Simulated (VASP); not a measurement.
# SiGe (P1) in VASP: a series of runs

The runs below take SiGe through single point, with r2SCAN.

All numbers are computed with VASP 6.6.1; they aren't measurements. Logs are shortened: lines on timing, memory, paths and dates and some standing lists are left out, and cuts for length are marked.

### Step 1. The cell of the first run

The typed cell holds 16 atoms: a = 7.820 Å, b = 7.820 Å, c = 6.454 Å, α = 90.00°, β = 90.00°, γ = 120.00°.

### Step 2. Single point, r2SCAN

POSCAR

```
SiGe
1.0
    7.8204610000      0.0000000000      0.0000000000
   -3.9102310000      6.7727180000      0.0000000000
    0.0000000000      0.0000000000      6.4540720000
Ge Si
8 8
Direct
    0.1597299647      0.3336825777     -0.0044134928
    0.3317237976      0.1666962953      0.5070708849
    0.1632976773      0.8302545595      0.0011580286
    0.3333546795      0.6652403068      0.4978215303
    0.6676572621      0.3398780224      0.0043781662
    0.8380546231      0.1680830355      0.5020723351
    0.6713201700      0.8284651745     -0.0035879674
    0.8342821398      0.6677040148      0.4908984591
    0.1654479125      0.3228325762      0.3724509116
    0.3350965455      0.1707572942      0.8803101360
    0.1765452229      0.8348900692      0.3591159194
    0.3367038979      0.6737498889      0.8742536495
    0.6724336610      0.3343444980      0.3791572204
    0.8315151803      0.1661837980      0.8839287817
    0.6611663265      0.8215116885      0.3770365438
    0.8248858943      0.6639789225      0.8644023494
```

INCAR.step1

```
ALGO = Normal ; EDIFF = 1E-4
ENCUT = 520 ; GGA = PE
ISMEAR = -1 ; LASPH = T
LCHARG = F ; LREAL = Auto
LWAVE = T ; NBANDS = 86
NELM = 60 ; PREC = Accurate
SIGMA = 0.026
```

INCAR.step2

```
ALGO = Normal ; EDIFF = 1E-6
ENCUT = 520 ; ISIF = 2
ISMEAR = -1 ; ISTART = 1
LASPH = T ; LCHARG = F
LMIXTAU = T ; LREAL = Auto
LWAVE = F ; METAGGA = R2SCAN
NBANDS = 86 ; NELM = 60
PREC = Accurate ; SIGMA = 0.026
```

KPOINTS

```
k-points
0
Gamma
  3 3 2
```

Potentials or basis: VASP PAW PBE potentials, release 64 (Ge_d, Si).

Command:

```sh
cat potpaw_PBE.64/Ge_d/POTCAR potpaw_PBE.64/Si/POTCAR > POTCAR
cp INCAR.step1 INCAR
mpirun -np 1 vasp_std > vasp.out
cp INCAR.step2 INCAR
mpirun -np 1 vasp_std > vasp.out
```

OUTCAR:

```text
EDIFF = 1E-6
   ENCUT = 520
   ISIF = 2
   ISMEAR = -1
   ISTART = 1
   LASPH = T
   LREAL = Auto
   METAGGA = R2SCAN
   NELM = 60
   PREC = Accurate

 ion  position               nearest neighbor table
   1  0.160  0.334  0.996-  14 2.34  10 2.41  12 2.43   9 2.43
   2  0.332  0.167  0.507-   9 2.35  10 2.41  11 2.44  13 2.45
   3  0.163  0.830  0.001-  11 2.31  12 2.38  10 2.43  16 2.46
   4  0.333  0.665  0.498-  15 2.35  11 2.39  12 2.43   9 2.46
   5  0.668  0.340  0.004-  16 2.37  10 2.39  14 2.42  13 2.42
   6  0.838  0.168  0.502-   9 2.37  13 2.38  14 2.46  15 2.48
[... 8 lines left out ...]
  15  0.661  0.822  0.377-   8 2.33   4 2.35   7 2.46   6 2.48
  16  0.825  0.664  0.864-   7 2.32   5 2.37   8 2.41   3 2.46

  LATTYP: Found a hexagonal cell.
 ALAT       =     7.8204610000
 C/A-ratio  =     0.8252802488

  Lattice vectors:

 A1 = (   7.8204610000,   0.0000000000,   0.0000000000)
 A2 = (  -3.9102310000,   6.7727180000,   0.0000000000)
 A3 = (   0.0000000000,   0.0000000000,   6.4540720000)

Analysis of symmetry for initial positions (statically):
=====================================================================
 Subroutine PRICEL returns:
 Original cell was already a primitive cell.

 Routine SETGRP: Setting up the symmetry group for a
 hexagonal supercell.

 Subroutine GETGRP returns: Found  1 space group operations
 (whereof  1 operations were pure point group operations)
 out of a pool of 24 trial point group operations.

The static configuration has the point symmetry C_1 .

Analysis of symmetry for dynamics (positions and initial velocities):
=====================================================================
 Subroutine PRICEL returns:
 Original cell was already a primitive cell.

 Routine SETGRP: Setting up the symmetry group for a
 hexagonal supercell.

 Subroutine GETGRP returns: Found  1 space group operations
 (whereof  1 operations were pure point group operations)
 out of a pool of 24 trial point group operations.

The dynamic configuration has the point symmetry C_1 .

 Subroutine INISYM returns: Found  1 space group operations
 (whereof  1 operations are pure point group operations),
 and found     1 'primitive' translations

----------------------------------------------------------------------------------------

                                     Primitive cell

  volume of cell :     341.8449

  direct lattice vectors                    reciprocal lattice vectors
     7.820461000  0.000000000  0.000000000     0.127869700  0.073825614  0.000000000
    -3.910231000  6.772718000  0.000000000     0.000000000  0.147651209  0.000000000
     0.000000000  0.000000000  6.454072000     0.000000000  0.000000000  0.154940943

  length of vectors
     7.820461000  7.820461341  6.454072000     0.147651215  0.147651209  0.154940943

  position of ions in fractional coordinates (direct lattice)
     0.159729965  0.333682578  0.995586507
     0.331723798  0.166696295  0.507070885
     0.163297677  0.830254559  0.001158029
     0.333354679  0.665240307  0.497821530
     0.667657262  0.339878022  0.004378166
     0.838054623  0.168083035  0.502072335
[... 8 lines left out ...]
     0.661166327  0.821511689  0.377036544
     0.824885894  0.663978923  0.864402349

  ion indices of the primitive-cell ions
   primitive index   ion index
                 1           1
                 2           2
                 3           3
                 4           4
                 5           5
                 6           6
[... 8 lines left out ...]
                15          15
                16          16

----------------------------------------------------------------------------------------

 KPOINTS: k-points

Automatic generation of k-mesh.
 Grid dimensions read from file:
 generate k-points for:    3    3    2

 Generating k-lattice:

  Cartesian coordinates                     Fractional coordinates (reciprocal lattice)
     0.042623233  0.024608538  0.000000000     0.333333333  0.000000000  0.000000000
     0.000000000  0.049217070  0.000000000     0.000000000  0.333333333  0.000000000
     0.000000000  0.000000000  0.077470471     0.000000000  0.000000000  0.500000000

  Length of vectors
     0.049217072  0.049217070  0.077470471

  Shift w.r.t. Gamma in fractional coordinates (k-lattice)
     0.000000000  0.000000000  0.000000000

 Subroutine IBZKPT returns following result:
 ===========================================

 Found     10 irreducible k-points:

 Following reciprocal coordinates:
            Coordinates               Weight
  0.000000  0.000000  0.000000      1.000000
  0.333333 -0.000000  0.000000      2.000000
  0.000000  0.333333  0.000000      2.000000
 -0.333333  0.333333  0.000000      2.000000
  0.333333  0.333333  0.000000      2.000000
  0.000000  0.000000  0.500000      1.000000
  0.333333 -0.000000  0.500000      2.000000
  0.000000  0.333333  0.500000      2.000000
 -0.333333  0.333333  0.500000      2.000000
  0.333333  0.333333  0.500000      2.000000
   k-points           NKPTS =     10   k-points in BZ     NKDIM =     10   number of bands    NBANDS=     86
   number of dos      NEDOS =    301   number of ions     NIONS =     16
   total plane-waves  NPLWV = 172800
   dimension x,y,z NGX =    60 NGY =   60 NGZ =   48
   dimension x,y,z NGXF=   120 NGYF=  120 NGZF=   96
   ions per type =               8   8
   NGX,Y,Z   is equivalent  to a cutoff of  12.75, 12.75, 12.36 a.u.
   NGXF,Y,Z  is equivalent  to a cutoff of  25.51, 25.51, 24.73 a.u.
 SYSTEM =  unknown system
   PREC   = accura    normal or accurate (medium, high low for compatibility)
   ISTART =      1    job   : 0-new  1-cont  2-samecut
   ICHARG =      0    charge: 1-file 2-atom 10-const
   ISPIN  =      1    spin polarized calculation?
   LNONCOLLINEAR =      F non collinear calculations
   LSORBIT =      F    spin-orbit coupling
   LASPH  =      T    aspherical Exc in radial PAW
   ENCUT  =  520.0 eV  38.22 Ry    6.18 a.u.  14.54 14.54 12.00*2*pi/ulx,y,z
   NELM   =     60;   NELMIN=  2; NELMDL=  0     # of ELM steps
   EDIFF  = 0.1E-05   stopping-criterion for ELM
   LREAL  =      T    real-space projection
   EDIFFG = 0.1E-04   stopping-criterion for IOM
   NSW    =      0    number of steps for IOM
   IBRION =     -1    ionic relax: 0-MD 1-quasi-New 2-CG
   NFREE  =      0    steps in history (QN), initial steepest desc. (CG)
   ISIF   =      2    stress and relaxation
   ISYM   =      2    0-nonsym 1-usesym 2-fastsym
   POTIM  = 0.5000    time-step for ionic-motion
   TEBEG  =    0.0;   TEEND  =   0.0 temperature during run
   PSTRESS=    0.0 pullay stress
   NELECT =     144.0000    total number of electrons
   NUPDOWN=      -1.0000    fix difference up-down
   EMIN   =  10.00;   EMAX   =-10.00  energy-range for DOS
   EFERMI =   0.00;   METHOD = LEGACY
   ISMEAR =    -1;   SIGMA  =   0.03  broadening in eV -4-tet -1-fermi 0-gaus
   EFERMI_NEDOS =   21; number of points for ismear=-14 and -15
   IALGO  =     38    algorithm
   IMIX   =      4    mixing-type and parameters
     AMIX     =   0.40;   BMIX     =  1.00
     AMIX_MAG =   1.60;   BMIX_MAG =  1.00
  volume/ion in A,a.u.               =      21.37       144.18
  Fermi-wavevector in a.u.,A,eV,Ry     =   1.227211  2.319093 20.491015  1.506047
  Thomas-Fermi vector in A             =   2.362183
   LORBIT       =      0    0 simple, 1 ext, 2 COOP (PROOUT), +10 PAW based schemes
   METAGGA = R2SCAN    functional components
   LHFCALC =     F    Hartree Fock is set to
   AEXX    =    0.0000 exact exchange contribution
   IVDW    =     0    specifies the selected vdW correction
   LEPSILON=     F    determine dielectric tensor
   LRPA    =     F    only Hartree local field effects (RPA)
 non-spin polarized calculation
  energy-cutoff  :      520.00
  volume of cell :      341.84
 maximum number of plane-waves:      9276
 NGX is ok and might be reduce to    60
   NGX = 29   NGY = 29   NGZ = 25

 number of electron     144.0000003 magnetization

 Free energy of the ion-electron system (eV)
  ---------------------------------------------------
  ext. energy  EPLUGINS =         0.00000000
  ---------------------------------------------------
  free energy    TOTEN  =      -180.34725038 eV

  energy without entropy =     -180.34723672  energy(sigma->0) =     -180.34724355

 E-fermi :   5.8002     XC(G=0): -10.3593

 val. band max:        5.5843625526   @ k =   0.0000   0.0000   0.0000
 cond. band min:       6.0202548220   @ k =   0.0000   0.0000   0.0000
 fundamental gap:      0.4358922694
 Fermi energy:         5.8001922048

 k-point     1 :       0.0000    0.0000    0.0000
  band No.  band energies     occupation
      1     -19.8378      2.00000
      2     -19.8336      2.00000
      3     -19.8303      2.00000
      4     -19.8190      2.00000
      5     -19.8172      2.00000
      6     -19.8154      2.00000
[... 76 lines left out ...]
     83       8.3377      0.00000
     84       8.8515      0.00000

 k-point     2 :       0.3333   -0.0000    0.0000
  band No.  band energies     occupation
      1     -19.8377      2.00000
      2     -19.8332      2.00000
      3     -19.8300      2.00000
      4     -19.8186      2.00000
      5     -19.8169      2.00000
      6     -19.8151      2.00000
[... 685 lines left out ...]
     83       8.8213      0.00000
     84       8.8959      0.00000

 k-point    10 :       0.3333    0.3333    0.5000
  band No.  band energies     occupation
      1     -19.8372      2.00000
      2     -19.8329      2.00000
      3     -19.8298      2.00000
      4     -19.8189      2.00000
      5     -19.8171      2.00000
      6     -19.8153      2.00000
[... 76 lines left out ...]
     83       8.9502      0.00000
     84       8.9796      0.00000
 [bands above 84 left out]

------------------------ aborting loop because EDIFF is reached ----------------------------------------

  FORCE on cell =-STRESS in cart. coord.  units (eV):
  Direction    XX          YY          ZZ          XY          YZ          ZX
  --------------------------------------------------------------------------------------
  -------------------------------------------------------------------------------------
  Total        1.5704214     -1.4730056     -0.5648906     -1.0564519     -0.3786567      0.4787255
  in kB        7.3603359     -6.9037623     -2.6475600     -4.9514356     -1.7747085      2.2437165
  external PRESSURE =      -0.7303288 kB  Pullay stress =       0.0000000 kB

 VOLUME and BASIS-vectors are now :
 -----------------------------------------------------------------------------
  energy-cutoff  :      520.00
  volume of cell :      341.84
      direct lattice vectors                 reciprocal lattice vectors
     7.820461000  0.000000000  0.000000000     0.127869700  0.073825614  0.000000000
    -3.910231000  6.772718000  0.000000000     0.000000000  0.147651209  0.000000000
     0.000000000  0.000000000  6.454072000     0.000000000  0.000000000  0.154940943

 POSITION                                       TOTAL-FORCE (eV/Angst)
 -----------------------------------------------------------------------------------
     -0.05561      2.25994      6.42559         0.667271      0.376613      0.290356
      1.94241      1.12899      3.27267         0.769426     -0.288188     -0.344620
     -1.96942      5.62308      0.00747        -0.295680      0.326938     -1.046562
      0.00574      4.50549      3.21298        -0.166414     -0.609482      0.083580
      3.89239      2.30190      0.02826         0.091827     -0.408264      0.031297
      5.89673      1.13838      3.24041        -0.125095     -0.695653      0.208975
[... 8 lines left out ...]
      1.95832      5.56387      2.43342        -0.077047      1.004782     -0.441604
      3.85468      4.49694      5.57891         1.088591      0.090340     -0.012431
 -----------------------------------------------------------------------------------
    total drift:                               -0.013291      0.002111     -0.015835

  FREE ENERGIE OF THE ION-ELECTRON SYSTEM (eV)
  ---------------------------------------------------
  free  energy   TOTEN  =      -180.3472503845 eV

  energy  without entropy=     -180.3472367191  energy(sigma->0) =     -180.34724355
```

Wall time 12 min (1 thread of AMD EPYC 9R45 (Zen 5), shared host); peak memory 0.53 GiB.

What came out:

* Free energy: -180.3473 eV
* Pressure: -0.1 GPa
* Largest force: 1.522 eV/Å
* Band gap on the k mesh: 0.44 eV

Forces in eV/Å, atoms in the order of the input:
```
Ge   0.667  0.377  0.290
Ge   0.769 -0.288 -0.345
Ge  -0.296  0.327 -1.047
Ge  -0.166 -0.609  0.084
Ge   0.092 -0.408  0.031
Ge  -0.125 -0.696  0.209
Ge  -0.819  0.407  0.583
Ge   0.814  0.022  0.207
Si  -0.244  0.812 -0.069
Si  -0.241 -0.378 -0.023
Si  -0.599  0.076  1.398
Si   0.018 -0.409 -0.136
Si  -0.503 -0.199 -0.063
Si  -0.380 -0.129 -0.665
Si  -0.077  1.005 -0.442
Si   1.089  0.090 -0.012
```

Caveat: the k points lie up to 0.49 Å⁻¹ apart; the atoms stand as in a frame of molecular dynamics; the structure was generated, so it needn't be the stable form of SiGe; semilocal functionals underestimate gaps, and a narrow one can read as zero; the PAW data sets were made with another functional, which shifts forces and pressure a little. A k mesh can miss the band edges.

[end of part 1 of 2]
